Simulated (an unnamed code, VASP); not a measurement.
# ZnCdTeSe (an interface model) in VASP and in the unnamed code

```
CELL_PARAMETERS angstrom
4.30557 0.00000 0.00000
0.00000 6.08900 0.00000
0.00000 0.00000 17.10976
ATOMIC_POSITIONS crystal
Cd 0.00000 0.01661 0.00010
Cd 0.50000 0.52182 0.12251
Cd 0.00000 0.02182 0.25249
Cd 0.50000 0.51661 0.37490
Se 0.50000 0.26793 0.99745
Se 0.00000 0.77058 0.12677
Se 0.50000 0.27058 0.24823
Se 0.00000 0.76793 0.37755
Zn 0.00000 0.98240 0.49799
Zn 0.50000 0.48113 0.62728
Zn 0.00000 0.98113 0.74772
Zn 0.50000 0.48240 0.87701
Te 0.50000 0.22975 0.50259
Te 0.00000 0.72978 0.62307
Te 0.50000 0.22978 0.75193
Te 0.00000 0.72975 0.87241
```

Alike in both runs: functional PBEsol; k mesh 6 × 4 × 2; occupations gaussian, width 0.02 eV; no spin polarisation.

The unnamed code relaxed the structure, and its values are those at the end. VASP's run is a single point on that final structure, the one shown.

|  | VASP | unnamed code |
| --- | --- | --- |
| version | VASP 6.6.1 | unnamed code |
| potentials or method | VASP PAW PBE potentials, release 64 (Cd, Se, Zn, Te) | scalar-relativistic, plane waves, PAW |
| plane-wave cutoff (eV) | 520 | 420 |
| valence electrons in the cell | 144 | 256 |

```tsv
	VASP	unnamed code	unnamed code less VASP
gap on the k mesh at the Fermi level (eV)	0.57	0.56	-0.004
least direct gap on the mesh (eV)	0.57	0.56	-0.004
pressure (GPa)	0.1	-0.1	-0.23
rms of the force components (eV/Å)	0.007	0.001	-0.0058
```

The two sets of potentials don't hold the same shells in valence.

Caveats: the PAW data sets were made with another functional, which shifts forces and pressure a little (VASP); spin-orbit coupling is left out, which moves the levels of the heavy elements.

Run times:

- unnamed code: 134 s of wall time on 8 threads of an AMD EPYC 7R13 (Zen 3), started by `dft run input.yaml --threads 8 --pin off --max-ram 23552MiB --backend cpu --events-out ev --progress --plain --runs-dir out`.

Each run was timed once on a shared host, so it is rough. The unnamed code's time covers its whole relaxation, of 7 steps. The unnamed code was a development build.
